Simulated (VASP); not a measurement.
An input for Quantum ESPRESSO's pw.x (written as the equivalent of a VASP run, and not itself run):

```
&CONTROL
  calculation = 'scf'
  pseudo_dir = './pseudo'
  outdir = './out'
  tprnfor = .true.
  tstress = .true.
/
&SYSTEM
  ibrav = 0
  nat = 4
  ntyp = 2
  ecutwfc = 96
  occupations = 'tetrahedra'
  input_dft = 'vdw-df-ob86'
  nspin = 2
  starting_magnetization(1) = 0.29
  starting_magnetization(2) = -0.01
/
&ELECTRONS
  conv_thr = 7.3e-09
  electron_maxstep = 100
/
ATOMIC_SPECIES
  Mn 54.938 Mn.upf
  Sb 121.760 Sb.upf
CELL_PARAMETERS angstrom
     2.0115952   -3.4841852    0.0000000
     2.0115952    3.4841852    0.0000000
    -0.0000000    0.0000000    5.5069214
ATOMIC_POSITIONS crystal
  Mn   0.0000000  0.0000000  0.5000000
  Mn   0.0000000  0.0000000  0.0000000
  Sb   0.3333330  0.6666670  0.2500000
  Sb   0.6666670  0.3333330  0.7500000
K_POINTS automatic
  10 10 6 0 0 0
```

Problem. Write the VASP files for the same calculation (optB86b-vdW).

Solution. This is not unique; one that fits is 
POSCAR:
```
MnSb
1
    2.0115952392    -3.4841852344     0.0000000000
    2.0115952392     3.4841852344     0.0000000000
   -0.0000000000     0.0000000000     5.5069214114
Mn Sb
2 2
Direct
  0.0000000000   0.0000000000   0.5000000000
  0.0000000000   0.0000000000   0.0000000000
  0.3333330000   0.6666670000   0.2500000000
  0.6666670000   0.3333330000   0.7500000000
```

**KPOINTS**
```
Automatic mesh
0
Gamma
10 10 6
0 0 0
```

**INCAR**
```
LEFG=.True.
PARAM2=1.0
EDIFF=1E-7   ! SCF stop (eV)
SYSTEM=MnSb
ISMEAR=-5   ! tetrahedra, Bloechl
PARAM1=0.1234
PREC=Accurate
ISIF=2   ! forces and stress, cell fixed
LCHARG=.True.
MAGMOM=2*2.9 2*-0.1
NEDOS=601
NELM=100   ! most electronic steps
LMAXMIX=4   ! l cut-off of mixed one-centre charges
AGGAC=0.0
LASPH=.True.
LUSE_VDW=.True.
LWAVE=.False.
ISPIN=2   ! spin-polarised
ALGO=Normal
GGA=MK
LORBIT=11
LREAL=.False.   ! projection in real space or not
ENCUT=520
```

POTCAR, in this order: Mn_pv Sb (PBE.64 set). Program: vasp_std.

The two are equivalent in intent, not identical: the potentials are each code's own (VASP's PAW set, PseudoDojo norm-conserving files in pw.x), so ENCUT and ecutwfc are chosen apart and not converted; conv_thr bounds pw.x's estimated SCF error, while EDIFF bounds the energy change between steps; starting_magnetization is a fraction of the valence charge and MAGMOM a moment in μB, so they match only roughly; the field gradients of LEFG aren't asked of the other code.

The compound is MnSb in the NiAs type structure. It was relaxed first, which changed the volume by -10 %.
